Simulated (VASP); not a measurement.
## A VASP study of PtS2 (r2SCAN + rVV10): structure first, properties next

What structure does PtS2 take at this level, and what are its properties? The steps: relaxing cell and atoms (r2SCAN + rVV10), second relaxation, single point with fields (r2SCAN + rVV10), bands along the symmetry lines (r2SCAN + rVV10), density of states (r2SCAN + rVV10), volume scan with r2SCAN + rVV10, fit for r2SCAN + rVV10 and vibrations at Γ (r2SCAN + rVV10). Left out of this account: 1 further run (core levels: core levels are not valid at this level). The start is a cell from a database of measured crystal structures.

Program: VASP 6.6.1. Level of theory: r2SCAN with rVV10; plane waves and PAW (Pt, S). Results are calculated unless marked as measured.

## (1) The structure

Before any relaxation, the start is as follows. Symmetry: P-3m1, No. 164, trigonal system. The conventional cell has a = 3.543 Å, b = 3.543 Å, c = 5.039 Å, α = 90.00°, β = 90.00°, γ = 120.00°. Nearest to Pt lie 6 S at 2.34 Å. S has 3 Pt at 2.34 Å nearest. Farther neighbours and most contacts between anions are not listed.

Coordinates:

```cif
data_structure
_symmetry_space_group_name_H-M 'P-3m1'
_symmetry_Int_Tables_number 164
_cell_length_a 3.5432
_cell_length_b 3.5432
_cell_length_c 5.0388
_cell_angle_alpha 90.000
_cell_angle_beta 90.000
_cell_angle_gamma 120.000
_cell_volume 54.78
loop_
_atom_site_label
_atom_site_type_symbol
_atom_site_symmetry_multiplicity
_atom_site_Wyckoff_symbol
_atom_site_fract_x
_atom_site_fract_y
_atom_site_fract_z
_atom_site_occupancy
Pt1 Pt 1 a 0.00000 0.00000 0.00000 1
S1 S 2 d 0.33333 0.66667 0.22700 1
```

## (2) Relaxing cell and atoms (r2SCAN + rVV10)

Properties are meant for the cell that this level of theory prefers, so cell and atoms are relaxed first (ISIF = 3) until forces and stress are small; EDIFFG sets the threshold. r2SCAN adds the kinetic-energy density, costs more than a GGA and is run with LASPH. LUSE_VDW switches on a nonlocal correlation term for dispersion.

INCAR

```
SYSTEM = PtS2
PREC = Accurate
ENCUT = 400
EDIFF = 1E-06
NELM = 100
ISMEAR = 0
SIGMA = 0.05
LREAL = .FALSE.
ALGO = Normal
METAGGA = R2SCAN
LUSE_VDW = .TRUE.
IVDW_NL = 2
BPARAM = 11.95
CPARAM = 0.0093
LASPH = .TRUE.
NBANDS = 17
LORBIT = 11
LWAVE = .FALSE.
LCHARG = .FALSE.
KPAR = 2
IBRION = 2
NSW = 60
ISIF = 3
EDIFFG = -0.01
```

POSCAR

```
PtS2
1.0
    3.5432000000      0.0000000000      0.0000000000
   -1.7716000000      3.0685012107      0.0000000000
    0.0000000000      0.0000000000      5.0388000000
Pt S
1 2
Direct
    0.0000000000      0.0000000000      0.0000000000
    0.3333333333      0.6666666667      0.2270000000
    0.6666666667      0.3333333333      0.7730000000
```

KPOINTS

```
Automatic mesh
0
Gamma
7 7 5
0 0 0
```

PAW data sets: Pt and S (PBE family, release 64).

Run with:

```bash
mpirun -np 2 vasp_std
```

Output:

```text
[banner, memory and clock lines left out]
running    2 mpi-ranks, on    1 nodes
 distrk:  each k-point on    1 cores,    2 groups
 distr:  one band on    1 cores,    1 groups

 POSCAR found type information on POSCAR PtS
 POSCAR found :  2 types and       3 ions
|                                                                             |
|               ----> ADVICE to this user running VASP <----                  |
|                                                                             |
|     You have switched on vdW-DFT.                                           |
|     This routine was written and supplied by Jiri Klimes. We recommend      |
|     that you carefully read and cite the following publications:            |
|       J. Klimes, D.R. Bowler, A. Michelides                                 |
|          J. Phys.: Cond Matt. 22 022201 (2010)                              |
|       J. Klimes, D.R. Bowler, A. Michelides                                 |
|          Phys. Rev. B. 83, 195131 (2011)                                    |
|     and references therein.                                                 |
|                                                                             |

|                                                                             |
|               ----> ADVICE to this user running VASP <----                  |
|                                                                             |
|     You enforced a specific xc type in the INCAR file but a different       |
|     [... a line on the potential file left out ...]
|     I HOPE YOU KNOW WHAT YOU ARE DOING!                                     |
|                                                                             |

 LDA part: xc-table for (None), standard interpolation
 POSCAR, INCAR and KPOINTS ok, starting setup
 FFT: planning ... GRIDC
 FFT: planning ... GRID_SOFT
 FFT: planning ... GRID
 WAVECAR not read
 entering main loop
       N       E                     dE             d eps       ncg     rms          rms(c)
Total rVV10 correction in eV:      0.4178280    25.2607970
Total rVV10 correction in eV:      0.4178280    25.2607970
DAV:   1     0.369701298477E+02    0.36970E+02   -0.91838E+03  1120   0.947E+02
DAV:   2    -0.713457585120E+02   -0.10832E+03   -0.10527E+03  1355   0.209E+02
DAV:   3    -0.753260280917E+02   -0.39803E+01   -0.39619E+01  1431   0.424E+01
DAV:   4    -0.753627500685E+02   -0.36722E-01   -0.36709E-01  1435   0.440E+00
DAV:   5    -0.753633936479E+02   -0.64358E-03   -0.64353E-03  1441   0.550E-01    0.205E+01
Total rVV10 correction in eV:      0.4157798    25.2607963
Total rVV10 correction in eV:      0.4157798    25.2607963
DAV:   6    -0.685968498882E+02    0.67665E+01   -0.10805E+01  1159   0.315E+01    0.143E+01
Total rVV10 correction in eV:      0.4213530    25.2607963
Total rVV10 correction in eV:      0.4213530    25.2607963
DAV:   7    -0.682934721791E+02    0.30338E+00   -0.15396E+00  1154   0.134E+01    0.727E+00
Total rVV10 correction in eV:      0.4282975    25.2607963
Total rVV10 correction in eV:      0.4282975    25.2607963
DAV:   8    -0.683164961240E+02   -0.23024E-01   -0.11319E-01  1293   0.241E+00    0.138E+00
Total rVV10 correction in eV:      0.4307197    25.2607963
Total rVV10 correction in eV:      0.4307197    25.2607963
DAV:   9    -0.683049215382E+02    0.11575E-01   -0.33517E-02  1269   0.202E+00    0.267E-01
Total rVV10 correction in eV:      0.4311468    25.2607963
Total rVV10 correction in eV:      0.4311468    25.2607963
DAV:  10    -0.683054231235E+02   -0.50159E-03   -0.38593E-03  1397   0.420E-01    0.225E-01
Total rVV10 correction in eV:      0.4315512    25.2607963
Total rVV10 correction in eV:      0.4315512    25.2607963
DAV:  11    -0.683055448375E+02   -0.12171E-03   -0.20853E-04  1331   0.106E-01    0.120E-01
Total rVV10 correction in eV:      0.4317777    25.2607963
Total rVV10 correction in eV:      0.4317777    25.2607963
DAV:  12    -0.683055252636E+02    0.19574E-04   -0.34273E-05  1475   0.597E-02    0.695E-02
Total rVV10 correction in eV:      0.4318846    25.2607963
Total rVV10 correction in eV:      0.4318846    25.2607963
DAV:  13    -0.683055207481E+02    0.45155E-05   -0.39803E-05  1191   0.361E-02    0.120E-02
Total rVV10 correction in eV:      0.4318876    25.2607963
Total rVV10 correction in eV:      0.4318876    25.2607963
DAV:  14    -0.683055212664E+02   -0.51829E-06   -0.91398E-07   919   0.703E-03
Total rVV10 correction in eV:      0.4319038    25.2607963
Total rVV10 correction in eV:      0.4319038    25.2607963
Total rVV10 correction in eV:      0.4318911    25.2607963
Total rVV10 correction in eV:      0.4318911    25.2607963
   1 F= -.68305521E+02 E0= -.68305521E+02  d E =-.683055E+02
 curvature:   0.00 expect dE= 0.000E+00 dE for cont linesearch  0.000E+00
 trial: gam= 0.00000 g(F)=  0.157E+00 g(S)=  0.379E+00 ort = 0.000E+00 (trialstep = 0.100E+01)
 search vector abs. value=  0.536E+00
 bond charge predicted
       N       E                     dE             d eps       ncg     rms          rms(c)
Total rVV10 correction in eV:      0.4236814    25.2607963
Total rVV10 correction in eV:      0.4236814    25.2607963
DAV:   1    -0.701537410603E+02   -0.18482E+01   -0.52525E+01  1121   0.591E+01    0.109E+01
Total rVV10 correction in eV:      0.4464835    25.2607973
Total rVV10 correction in eV:      0.4464835    25.2607973
DAV:   2    -0.685157418963E+02    0.16380E+01   -0.86882E+00  1126   0.308E+01    0.994E+00
Total rVV10 correction in eV:      0.4539290    25.2607973
Total rVV10 correction in eV:      0.4539290    25.2607973
DAV:   3    -0.682077096290E+02    0.30803E+00   -0.66605E-01  1223   0.845E+00    0.570E+00
Total rVV10 correction in eV:      0.4684004    25.2607973
Total rVV10 correction in eV:      0.4684004    25.2607973
DAV:   4    -0.681262209755E+02    0.81489E-01   -0.35545E-01  1126   0.379E+00    0.216E+00
Total rVV10 correction in eV:      0.4696538    25.2607973
Total rVV10 correction in eV:      0.4696538    25.2607973
DAV:   5    -0.681231148997E+02    0.31061E-02   -0.14414E-02  1419   0.107E+00    0.978E-01
Total rVV10 correction in eV:      0.4715308    25.2607973
Total rVV10 correction in eV:      0.4715308    25.2607973
DAV:   6    -0.681232731919E+02   -0.15829E-03   -0.30948E-03  1281   0.317E-01    0.962E-02
Total rVV10 correction in eV:      0.4716052    25.2607973
Total rVV10 correction in eV:      0.4716052    25.2607973
DAV:   7    -0.681232718389E+02    0.13529E-05   -0.78920E-05  1380   0.592E-02    0.590E-02
Total rVV10 correction in eV:      0.4716495    25.2607973
Total rVV10 correction in eV:      0.4716495    25.2607973
DAV:   8    -0.681232735543E+02   -0.17154E-05   -0.11058E-05  1362   0.245E-02    0.146E-02
Total rVV10 correction in eV:      0.4717086    25.2607973
Total rVV10 correction in eV:      0.4717086    25.2607973
DAV:   9    -0.681232744439E+02   -0.88954E-06   -0.81008E-07  1079   0.808E-03
Total rVV10 correction in eV:      0.4717195    25.2607973
Total rVV10 correction in eV:      0.4717195    25.2607973
Total rVV10 correction in eV:      0.4717169    25.2607973
Total rVV10 correction in eV:      0.4717169    25.2607973
   2 F= -.68123274E+02 E0= -.68123274E+02  d E =0.182247E+00
[... from here on, the cycles between the ionic steps are left out ...]
   3 F= -.68395530E+02 E0= -.68395530E+02  d E =-.900085E-01
   4 F= -.68395649E+02 E0= -.68395649E+02  d E =-.901275E-01
   5 F= -.68410597E+02 E0= -.68410597E+02  d E =-.149478E-01
   6 F= -.68414584E+02 E0= -.68414584E+02  d E =-.189352E-01
   7 F= -.68414596E+02 E0= -.68414596E+02  d E =-.189471E-01
   8 F= -.68414589E+02 E0= -.68414589E+02  d E =-.189401E-01
   9 F= -.68414653E+02 E0= -.68414653E+02  d E =-.644816E-04
  10 F= -.68414655E+02 E0= -.68414655E+02  d E =-.660286E-04
  11 F= -.68414701E+02 E0= -.68414701E+02  d E =-.461801E-04
  12 F= -.68414820E+02 E0= -.68414820E+02  d E =-.165337E-03
  13 F= -.68414995E+02 E0= -.68414995E+02  d E =-.339994E-03
  14 F= -.68415069E+02 E0= -.68415069E+02  d E =-.413878E-03
  15 F= -.68415086E+02 E0= -.68415086E+02  d E =-.430972E-03
  16 F= -.68415166E+02 E0= -.68415166E+02  d E =-.799604E-04
  17 F= -.68415184E+02 E0= -.68415184E+02  d E =-.982516E-04
 curvature:  -3.53 expect dE=-0.621E-03 dE for cont linesearch -0.134E-05
 trial: gam= 1.23427 g(F)=  0.670E-04 g(S)=  0.109E-03 ort =-0.160E-04 (trialstep = 0.548E+00)
 search vector abs. value=  0.117E-02
 bond charge predicted
       N       E                     dE             d eps       ncg     rms          rms(c)
Total rVV10 correction in eV:      0.4322945    25.2607964
Total rVV10 correction in eV:      0.4322945    25.2607964
DAV:   1    -0.684152477400E+02   -0.63107E-04   -0.22906E-02  1088   0.924E-01    0.118E-01
Total rVV10 correction in eV:      0.4320652    25.2607964
Total rVV10 correction in eV:      0.4320652    25.2607964
DAV:   2    -0.684152368718E+02    0.10868E-04   -0.13891E-03  1410   0.322E-01    0.519E-02
Total rVV10 correction in eV:      0.4320021    25.2607964
Total rVV10 correction in eV:      0.4320021    25.2607964
DAV:   3    -0.684152253588E+02    0.11513E-04   -0.49272E-05  1355   0.647E-02    0.210E-02
Total rVV10 correction in eV:      0.4318928    25.2607964
Total rVV10 correction in eV:      0.4318928    25.2607964
DAV:   4    -0.684152218106E+02    0.35481E-05   -0.40427E-05  1173   0.387E-02    0.109E-02
Total rVV10 correction in eV:      0.4318919    25.2607964
Total rVV10 correction in eV:      0.4318919    25.2607964
DAV:   5    -0.684152225969E+02   -0.78623E-06   -0.30348E-06  1305   0.117E-02
Total rVV10 correction in eV:      0.4318778    25.2607964
Total rVV10 correction in eV:      0.4318778    25.2607964
Total rVV10 correction in eV:      0.4318888    25.2607964
Total rVV10 correction in eV:      0.4318888    25.2607964
  18 F= -.68415223E+02 E0= -.68415223E+02  d E =-.385245E-04
 trial-energy change:   -0.000039  1 .order   -0.000041   -0.000085    0.000004
 step:   0.5244(harm=  0.5244)  dis= 0.00253  next Energy=   -68.415225 (dE=-0.409E-04)
 reached required accuracy - stopping structural energy minimisation
```

Wall time 8.9 min (2 MPI ranks of AMD EPYC 9R14 (Zen 4), shared host); peak memory 0.48 GiB; 17 min of CPU time.

The logs omit lines about the potential files and the build; timing stands in the text.

From OUTCAR (step 2):

```text
ion  position               nearest neighbor table
   1  0.000  0.000  0.000-   2 2.34   3 2.34   3 2.34   2 2.34   3 2.34   2 2.34
   2  0.333  0.667  0.227-   1 2.34   1 2.34   1 2.34
   3  0.667  0.333  0.773-   1 2.34   1 2.34   1 2.34

  LATTYP: Found a hexagonal cell.
 ALAT       =     3.5432000000
 C/A-ratio  =     1.4221043125

 Subroutine GETGRP returns: Found 12 space group operations
 (whereof 12 operations were pure point group operations)

The static configuration has the point symmetry D_3d.

 Found     32 irreducible k-points:

   k-points           NKPTS =     32   k-points in BZ     NKDIM =     32   number of bands    NBANDS=     17

   dimension x,y,z NGX =    24 NGY =   24 NGZ =   36
   dimension x,y,z NGXF=    48 NGYF=   48 NGZF=   72

   ENCUT  =  400.0 eV  29.40 Ry    5.42 a.u.   5.78  5.78  8.22*2*pi/ulx,y,z

   NELECT =      22.0000    total number of electrons

 k-points in reciprocal lattice and weights: Automatic mesh
   0.00000000  0.00000000  0.00000000       0.004
   0.14285714  0.00000000  0.00000000       0.024
   0.28571429  0.00000000  0.00000000       0.024
   0.42857143  0.00000000  0.00000000       0.024
   0.14285714  0.14285714  0.00000000       0.024
   0.28571429  0.14285714  0.00000000       0.049
   0.42857143  0.14285714  0.00000000       0.024
   0.28571429  0.28571429  0.00000000       0.024
   0.00000000  0.00000000  0.20000000       0.008
[...]
0.42857143  0.14285714  0.40000000       0.049
   0.28571429  0.28571429  0.40000000       0.049

 average (electrostatic) potential at core
       1 -74.1345       2 -88.7313       3 -88.7313

 E-fermi :   6.4923

 k-point     1 :       0.0000    0.0000    0.0000
  band No.  band energies     occupation
    ...
      7       2.3213      2.00000
      8       4.1430      2.00000
      9       5.1440      2.00000
     10       5.1440      2.00000
     11       6.2371      2.00000
     12       8.4934      0.00000
     13       8.4934      0.00000
     14      11.3783      0.00000
     15      12.1905      0.00000
     16      14.7522      0.00000
    ...

 k-point     2 :       0.1429    0.0000    0.0000
  band No.  band energies     occupation
    ...
      7       2.1384      2.00000
      8       3.5983      2.00000
      9       4.9297      2.00000
     10       5.1105      2.00000
     11       6.0506      2.00000
     12       7.9654      0.00000
     13       8.3983      0.00000
     14      12.4400      0.00000
     15      13.0800      0.00000
     16      14.4234      0.00000
    ...

 k-point     3 :       0.2857    0.0000    0.0000
  band No.  band energies     occupation
    ...
      7       2.0111      2.00000
      8       3.0219      2.00000
      9       4.4148      2.00000
     10       4.5677      2.00000
     11       5.0360      2.00000
     12       7.9739      0.00000
     13       8.5791      0.00000
     14      12.1033      0.00000
     15      14.2475      0.00000
     16      15.2588      0.00000
    ...

  Total       -0.0065129     -0.0065129      0.0110067      0.0000000     -0.0000000      0.0000000
  in kB       -0.1864718     -0.1864718      0.3151321      0.0000000     -0.0000000      0.0000000
  external PRESSURE =      -0.0192705 kB  Pullay stress =       0.0000000 kB

  energy-cutoff  :      400.00
  volume of cell :       55.96
      direct lattice vectors                 reciprocal lattice vectors
     3.555681840 -0.000000000 -0.000000000     0.281240011  0.162373996  0.000000000
    -1.777840920  3.079310802  0.000000000     0.000000000  0.324747992  0.000000000
    -0.000000000 -0.000000000  5.110914594    -0.000000000 -0.000000000  0.195659697

 POSITION                                       TOTAL-FORCE (eV/Angst)
 -----------------------------------------------------------------------------------
      3.55568     -0.00000      5.11091         0.000000      0.000000      0.000000
     -0.00000      2.05287      1.22495        -0.000000     -0.000000      0.001512
      1.77784      1.02644      3.88597         0.000000      0.000000     -0.001512
 -----------------------------------------------------------------------------------
    total drift:                                0.000000      0.000000     -0.000000

  FREE ENERGIE OF THE ION-ELECTRON SYSTEM (eV)
  ---------------------------------------------------
  free  energy   TOTEN  =       -68.4152225969 eV

  energy  without entropy=      -68.4152225969  energy(sigma->0) =      -68.41522260

 reached required accuracy - stopping structural energy minimisation

 total charge
# of ion       s       p       d       tot
------------------------------------------
    1        0.687   0.781   7.952   9.420
    2        1.352   2.288   0.000   3.640
    3        1.352   2.288   0.000   3.640
--------------------------------------------------
tot          3.392   5.356   7.952  16.700

[... 3 further parts left out ...]
```

The gap is read on the k-mesh alone, so it is an upper bound where the band edges lie off the mesh. The PAW data sets were made with PBE, which is usual practice but a small mismatch for other functionals. The run keeps the 12 symmetry operations of its start, so it cannot find a distortion of lower symmetry.

The steps of the relaxation:

```
step  energy less that of the first step (eV)  largest force (eV/Å)  pressure (GPa)  volume (Å³)
   1                                   0.0000                1.2740            8.20        54.78
   2                                   0.1822                1.1213          -12.53        62.53
   3                                  -0.0900                0.2607           -1.05        57.41
   4                                  -0.0901                0.2902           -0.77        57.32
   5                                  -0.1051                0.1400           -0.40        56.97
   6                                  -0.1091                0.0169           -0.11        56.69
   7                                  -0.1091                0.0092           -0.12        56.68
   8                                  -0.1091                0.0035           -0.11        56.66
   9                                  -0.1091                0.0258            0.12        56.55
  10                                  -0.1091                0.0256            0.11        56.55
  11                                  -0.1092                0.0255            0.11        56.53
  12                                  -0.1093                0.0254            0.07        56.49
  13                                  -0.1095                0.0245            0.00        56.39
  14                                  -0.1095                0.0208           -0.13        56.19
  15                                  -0.1096                0.0214           -0.10        56.25
  16                                  -0.1096                0.0244            0.03        56.11
  17                                  -0.1097                0.0263            0.13        56.00
  18                                  -0.1097                0.0015            0.00        55.96
```

```
conventional cell, symmetrised  before  after  change
                         a (Å)   3.543  3.556  +0.4 %
                         b (Å)   3.543  3.556  +0.4 %
                         c (Å)   5.039  5.111  +1.4 %
              volume (Å³/atom)   18.26  18.65  +2.1 %
```

The atoms that moved most (Å, as changes of fractional coordinates times the final cell):

```
atom     dx     dy      dz  length
  S3  0.000  0.000  -0.065   0.065
  S2  0.000  0.000   0.065   0.065
```

Final coordinates:

```xyz
3
Lattice="3.5557 0.0000 0.0000 -1.7778 3.0793 0.0000 0.0000 0.0000 5.1109" Properties=species:S:1:pos:R:3 pbc="T T T"
Pt    0.0000    0.0000    0.0000
S     0.0000    2.0529    1.2249
S     1.7778    1.0264    3.8860
```

Numbers from this step:

| Quantity | Value |
| --- | --- |
| electrons | 22 |
| bands | 17 |
| irreducible k-points | 32 |
| symmetry operations | 12 |
| free energy (TOTEN) | -68.4152 eV |
| Fermi energy | 6.492 eV |
| pressure | -0.001927 GPa |
| metallic | no |
| valence top at k | 0, 0, 0 |
| conduction bottom at k | 0, 0.2857, 0.4 |
| least direct gap at k | 0, 0.2857, 0.2 |
| SCF cycles over all ionic steps | 113 |
| gap on the k-mesh | 0.9096 eV |
| least direct gap on the k-mesh | 1.361 eV |

It ends with a largest force of 0.002 eV/Å and a pressure of 0.00 GPa. The volume lies +2.1 % from that of the database's start.

(Part 1 of 6 ends here.)

[Lines on the potential files, build, host, timing and source positions are cut from VASP's logs without a mark.]

[Logs are printed without paths, hosts, clocks, repeated set-up lines and the standing remarks that a program may print on its own settings, such as how far it seeks lower states.]

[Hosts, paths, dates, database ids (printed as entryN), source tags and the programs' standing remarks are cut or masked in the printed files.]

[A measured line is paired with the nearest computed mode of its activity, which favours agreement.]

[In band tables of VASP the shares of atoms and orbitals are scaled to a sum of 1 inside the atoms' spheres.]
